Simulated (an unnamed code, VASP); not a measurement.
# HfS2 in two plane-wave programs

Aim: how closely do two programs agree when they are given the same cell, functional and k mesh? Of the first pair: The structure shown is the start of the unnamed-code relaxation below; VASP solves that cell, so the two are compared at the walk's first step.

Program: the unnamed code. Level of theory: plane waves, with VASP 6.6.1 beside it; PBE with D3(BJ). Results are calculated unless marked as measured.

**1. The structure**

It takes space group P-3m1 (No. 164, trigonal). Conventional cell: a = 3.560 Å, b = 3.560 Å, c = 5.850 Å, α = 90.00°, β = 90.00°, γ = 120.00°. Nearest to S lie 3 Hf at 2.52 Å. Nearest to Hf lie 6 S at 2.52 Å. Farther neighbours and most contacts between anions are not listed.

**2. The unnamed code: relaxation, PBE with D3(BJ)**

The unnamed code runs on its default PAW (the set named soft_2) files.

The two programs are compared at the cell with which this relaxation starts, whose forces are those of its first step.

input.yaml reads:

```yaml
crystal:
  lattice:
    - [3.56, 0.0, 0.0]
    - [-1.78, 3.0830504375, 0.0]
    - [0.0, 0.0, 5.85]
  atoms:
    - { symbol: S, position: [0.3333333333, 0.6666666667, 0.0] }
    - { symbol: Hf, position: [0.0, 0.0, 0.2478632479] }
    - { symbol: S, position: [0.6666666667, 0.3333333333, 0.4957264957] }
kpoints:
  mp_grid: { grid: [8, 8, 4] }
scf:
  occupations: { method: fixed }
  max_iter: 120
hamiltonian:
  xc: pbe
  dispersion: d3bj
output: {}
relax:
  f_tol: 0.01
  max_steps: 40
  cell: { fix: [a, b, angles] }
```

On the command line:

```
$ dft run input.yaml --threads 4 --pin off --max-ram 8192MiB --backend cpu --events-out ev --progress --plain --runs-dir out
```

Numbers of over 12 decimals in the logs are rounded to 6 here.

Log:

```text
Engine: dft, aarch64-unknown-linux-gnu
Pseudopotentials: kind: paw
Pseudopotential: S, paw, valence charge 6, recommended cutoff 420 eV (normal), S.paw
Pseudopotential: Hf, paw, valence charge 26, recommended cutoff 420 eV (normal), Hf.paw
Functional definition: PBE
  parameter kappa = 0.804
  parameter beta = 0.066725
  exchange = pbe_x(kappa = kappa, mu = beta*pi^2/3)
  correlation = pbe_c(beta = beta)
Crystal: 3 atoms, lattice volume = 64.208 Å³
Basis set: ecut = 420 eV, 1249 PW (Γ), exchange–correlation on 48×48×80 points (8 copies of the dense FFT grid, shifted against one another)
Bands: 23, of which v1, the nominal top of the filled ones, is band 19 counted from 1 (18 counted from 0)
Symmetry: 12 space group operations
Space group: P-3m1 (ITA 164), of the structure as read, at distance tolerance 4.0e-5 Å
k-points: 35 of 256
Non-local potential: S, projectors of the file, l = 0: 2, l = 1: 2, l = 2: 2
Non-local potential: Hf, projectors of the file, l = 0: 3, l = 1: 2, l = 2: 2, l = 3: 3
PAW form: soft (Blöchl's): semilocal exchange-correlation on the pseudo side does not see the compensation charge
PAW one-centre angular grid: S, 110 points (default); XC on 64 Gauss nodes
PAW one-centre angular grid: Hf, 590 points (default); XC on 64 Gauss nodes
Initial density: superposition of atomic densities (neutral atoms: chi_scale 0, normalization atom), corrected by the library's trained network
Initial wavefunctions: pseudopotential atomic-orbital guess
Functional: x = pbe(κ = 0.804, μ = 0.219515), c = pbe(β = 0.066725)
SCF iter   1: F=—  HF=-17531.139045 eV  |F-HF|=—  |Δ(HF+E_count)|=         —  Δρ=1.35e-3  dr2=5.37e-4  ethr=1.77e-3  ⟨swp⟩=4.9  Hψ=3044  notcnv=0  defer=67
preconditioner: auto → Resta (q_TF=auto, 2.500 Å⁻¹)  ε∞=5.6  [insulator: Δε(μ)=0.925 eV  Ē_g=11.807 eV  n_scr=22 (ndim 8)  ℏωp=25.4 eV  f_vac=0.057  ε∞_Penn≈5.6]
SCF iter   2: F=—  HF=-17531.138436 eV  |F-HF|=—  |Δ(HF+E_count)|=   6.09e-4  Δρ=8.34e-4  dr2=2.17e-4  ethr=1.41e-6  ⟨swp⟩=2.9  Hψ=1874  notcnv=0  defer=70
SCF iter   3: F=—  HF=-17531.138782 eV  |F-HF|=—  |Δ(HF+E_count)|=   3.46e-4  Δρ=2.01e-4  dr2=8.51e-5  ethr=5.72e-7  ⟨swp⟩=2.0  Hψ=1292  notcnv=0  defer=70
SCF iter   4: F=—  HF=-17531.138821 eV  |F-HF|=—  |Δ(HF+E_count)|=   3.87e-5  Δρ=8.43e-5  dr2=1.29e-5  ethr=2.24e-7  ⟨swp⟩=2.1  Hψ=982  notcnv=0
SCF iter   5: F=—  HF=-17531.138824 eV  |F-HF|=—  |Δ(HF+E_count)|=   2.56e-6  Δρ=4.51e-5  dr2=2.71e-6  ethr=3.39e-8  ⟨swp⟩=2.0  Hψ=1298  notcnv=0  defer=1
SCF iter   6: F=—  HF=-17531.138824 eV  |F-HF|=—  |Δ(HF+E_count)|=   5.80e-7  Δρ=1.91e-5  dr2=4.35e-7  ethr=7.12e-9  ⟨swp⟩=2.0  Hψ=1317  notcnv=0  defer=2
SCF iter   7: F=-17531.138824 eV  HF=-17531.138824 eV  |F-HF|=4.08e-8  |Δ(HF+E_count)|=   1.80e-7  Δρ=4.98e-6  dr2=2.56e-8  ethr=2.63e-10  ⟨swp⟩=3.0  Hψ=3215  notcnv=0
SCF 1 converged in 7 iterations: F = -17531.138824 eV  dr2 = 2.56e-8
  greatest PAW one-centre occupation: 0.999 electrons in one spin orbital (limit 2), on the Hf atom at site 1 (counted from 0), in its partial waves of l = 0
relax step   1: F+E_penalty+E_count = -17531.13882445 eV  Δ(F+E_penalty+E_count) = +0.000e0 eV  max|allowed force component| = 3.837e-1 eV/Å  Δτ_max = 0.0000 Å  P = +3.148 GPa  Ω = 64.208 Å³  fix = [a, b, alpha, beta, gamma]  reactions: a +3.694, b +3.694 GPa  (7 SCF iters, dr2 threshold 1.00e-7 eV, accepted)
[...]
relax step   2: F+E_penalty+E_count = -17531.13737213 eV  Δ(F+E_penalty+E_count) = +1.452e-3 eV  max|allowed force component| = 4.136e-1 eV/Å  Δτ_max = 0.0814 Å  P = -0.212 GPa  Ω = 63.145 Å³  energy of the carried Pulay correction = +1.659e-4 eV  fix = [a, b, alpha, beta, gamma]  (7 SCF iters, dr2 threshold 3.00e-7 eV, rejected (line search))
[...]
relax step   3: F+E_penalty+E_count = -17531.15057264 eV  Δ(F+E_penalty+E_count) = -1.175e-2 eV  max|allowed force component| = 4.123e-3 eV/Å  Δτ_max = 0.0394 Å  P = +1.474 GPa  Ω = 63.682 Å³  energy of the carried Pulay correction = +8.171e-5 eV  fix = [a, b, alpha, beta, gamma]  reactions: a +2.257, b +2.257 GPa  (10 SCF iters, accepted)
[...]
relax step   4: F+E_penalty+E_count = -17531.15060597 eV  Δ(F+E_penalty+E_count) = -3.333e-5 eV  max|allowed force component| = 6.429e-4 eV/Å  Δτ_max = 0.0014 Å  P = +1.517 GPa  Ω = 63.600 Å³  energy of the carried Pulay correction = +9.446e-5 eV  fix = [a, b, alpha, beta, gamma]  reactions: a +2.283, b +2.283 GPa  (5 SCF iters, dr2 threshold 2.18e-8 eV, accepted)
[...]
relax step   5: F+E_penalty+E_count = -17531.15051408 eV  Δ(F+E_penalty+E_count) = +9.189e-5 eV  max|allowed force component| = 5.962e-4 eV/Å  Δτ_max = 0.0000 Å  P = +1.516 GPa  Ω = 63.600 Å³  fix = [a, b, alpha, beta, gamma]  reactions: a +2.282, b +2.282 GPa  stress off target by 1.39e-2 GPa on what of the cell is left free  SCF on the basis re-selected at this cell (its energy is not comparable with the rows above)  (6 SCF iters)
basis re-selected at this cell: Δ(F+E_penalty+E_count) = +9.189e-5 eV, ΔP = -0.001 GPa vs the last step (what re-selecting the basis moved, of the pressure what is left beyond the Pulay correction that the steps carried, after the strain that the cell walked since its last selection, with what the two solves' SCF thresholds leave and, on support functions, any second-order correction that the steps lacked; it is no m [...]
SCF converged after 6 iterations
Free energy (F): -17531.150514 eV
Harris-Foulkes:  -17531.150514 eV  (|F-HF|=1.09e-11)
Internal energy: -17531.150514 eV  (E = F + TS)
E sigma→0 (E₀):  -17531.150514 eV
Fermi energy:    9.931550 eV
--- Per-component energies (eV) ---
  E_band       = -177.572099
  E_kinetic    = 636.336767
  E_local      = -8000.960752  (includes V_loc(G=0)·N_el)
  E_nonlocal   = -1186.602553
  E_hartree    = 3700.524992
  E_xc         = -494.851187
  E_vxc        = -441.817495  (∫ρ·V_xc dr)
  E_paw        = -8127.766344  (= ΣΔE_a)
  E_vpaw       = 1414.421977  (= ΣTr[D̂ρ^β])
  E_aug_tail   = 0.000002  (compensation charges beyond the density's cutoff)
  E_ewald      = -4056.785614
  E_disp       = -1.045826  (pairwise vdW)
  E_smearing   = -0.000000  (= −TS)
  E_closure    = 0.000000  (closes the sum)
  Σ components = -17531.150514   (vs F -17531.150514, Δ=0.00e0)
--- Forces (eV/Å), atoms counted from 1 ---
  atom   1  S      0.00000000    -0.00000000     0.00059622
  atom   2  Hf     0.00000000     0.00000000     0.00000000
  atom   3  S      0.00000000     0.00000000    -0.00059622
  max |Σ_I F_I| component: 2.17e-19 eV/Å
--- Stress (GPa, compression-positive) ---
        2.281516       0.000000       0.000000
       -0.000000       2.281516       0.000000
        0.000000       0.000000      -0.013914
  P = ⅓ Tr σ = 1.5164 GPa (15.164 kbar)
--- Relaxed structure (4 steps of the walk, 3 accepted, 1 SCFs on fresh bases) ---
  F+E_penalty+E_count = -17531.15051408 eV   max|allowed force component| = 5.962e-4 eV/Å   (the final SCF, on the basis selected at the relaxed cell)
  cell:  # Å, volume = 63.6001 Å³
    - [3.560000, 0, 0]
    - [-1.780000, 3.083050, 0]
    - [0, 0, 5.794649]
  atoms:
    - { symbol: S, position: [0.333333, 0.666667, -0.00697639] }
    - { symbol: Hf, position: [0, 0, 0.247863] }
    - { symbol: S, position: [0.666667, 0.333333, 0.502703] }
```

It took 7.4 s on 4 threads of Arm Neoverse N1, shared host; peak memory 0.4 GiB.

In the SCF lines HF is the Harris–Foulkes energy and dr2 the Hartree energy of the density residual, in eV; the loop may stop once dr2 is under the threshold and the program's other checks hold. Hψ counts applications of the Hamiltonian.

**3. VASP: single point, PBE with D3(BJ), start cell, pair 1**

The same cell, functional and mesh now go to VASP, with its own data sets.

Lines of VASP's logs that name or quote its potential files are left out.

INCAR reads:

```
SYSTEM = HfS2
PREC = Accurate
ENCUT = 400
EDIFF = 1E-06
NELM = 120
ISMEAR = 0
SIGMA = 0.01
LREAL = .FALSE.
ALGO = Normal
GGA = PE
IVDW = 12
NBANDS = 17
LASPH = .TRUE.
LORBIT = 11
LWAVE = .FALSE.
LCHARG = .FALSE.
ISIF = 2
GGA_COMPAT = .FALSE.
EFERMI = MIDGAP
```

POSCAR reads:

```
HfS2
1.0
    3.5600000000      0.0000000000      0.0000000000
   -1.7800000000      3.0830500000      0.0000000000
    0.0000000000      0.0000000000      5.8500000000
S Hf
2 1
Direct
    0.3333333874      0.6666667748      0.0000000000
    0.6666666126      0.3333332252      0.4957264957
    0.0000000000      0.0000000000      0.2478632479
```

KPOINTS reads:

```
Automatic mesh
0
Gamma
8 8 4
0 0 0
```

Potentials, in the order of the species: S and Hf_pv (PBE family, release 64).

On the command line:

```
$ mpirun -np 1 vasp_std
```

Log:

```text
[banner, memory and clock lines left out]
running    1 mpi-ranks, on    1 nodes
 distrk:  each k-point on    1 cores,    1 groups
 distr:  one band on    1 cores,    1 groups

 POSCAR found type information on POSCAR S Hf
 POSCAR found :  2 types and       3 ions
 LDA part: xc-table for (Slater+PW92), standard interpolation
 POSCAR, INCAR and KPOINTS ok, starting setup
 FFT: planning ... GRIDC
 FFT: planning ... GRID_SOFT
 FFT: planning ... GRID
 WAVECAR not read
 entering main loop
       N       E                     dE             d eps       ncg     rms          rms(c)
DAV:   1     0.803246532505E+02    0.80325E+02   -0.98885E+03  1190   0.953E+02
DAV:   2    -0.202311317111E+02   -0.10056E+03   -0.98079E+02  1545   0.223E+02
DAV:   3    -0.244657919023E+02   -0.42347E+01   -0.42250E+01  1550   0.418E+01
DAV:   4    -0.245145492143E+02   -0.48757E-01   -0.48734E-01  1688   0.523E+00
DAV:   5    -0.245155493885E+02   -0.10002E-02   -0.10000E-02  1648   0.678E-01    0.531E+01
DAV:   6    -0.229346811604E+02    0.15809E+01   -0.43763E+00  1369   0.102E+01    0.386E+01
DAV:   7    -0.229013121693E+02    0.33369E-01   -0.17491E+00  1583   0.768E+00    0.326E+00
DAV:   8    -0.228369319302E+02    0.64380E-01   -0.28576E-01  1450   0.312E+00    0.197E+00
DAV:   9    -0.228335732227E+02    0.33587E-02   -0.30374E-02  1558   0.103E+00    0.699E-01
DAV:  10    -0.228337005181E+02   -0.12730E-03   -0.28689E-03  1526   0.294E-01    0.399E-01
DAV:  11    -0.228337752601E+02   -0.74742E-04   -0.26739E-04  1539   0.104E-01    0.233E-01
DAV:  12    -0.228337609166E+02    0.14343E-04   -0.58449E-05  1499   0.422E-02    0.367E-02
DAV:  13    -0.228337628282E+02   -0.19116E-05   -0.59017E-06  1583   0.147E-02    0.827E-03
DAV:  14    -0.228337630676E+02   -0.23937E-06   -0.56663E-07  1033   0.466E-03
   1 F= -.23867136E+02 E0= -.23867136E+02  d E =0.000000E+00
```

(Continued in part 2 of 2.)

[Lines on the potential files, build, host, timing and source positions are cut from VASP's logs without a mark.]

[Logs are printed without paths, hosts, clocks, repeated set-up lines and the standing remarks that a program may print on its own settings, such as how far it seeks lower states.]

[Hosts, paths, dates, database ids (printed as entryN), source tags and the programs' standing remarks are cut or masked in the printed files.]

[VASP runs that did not converge can be left out without a line of their own.]
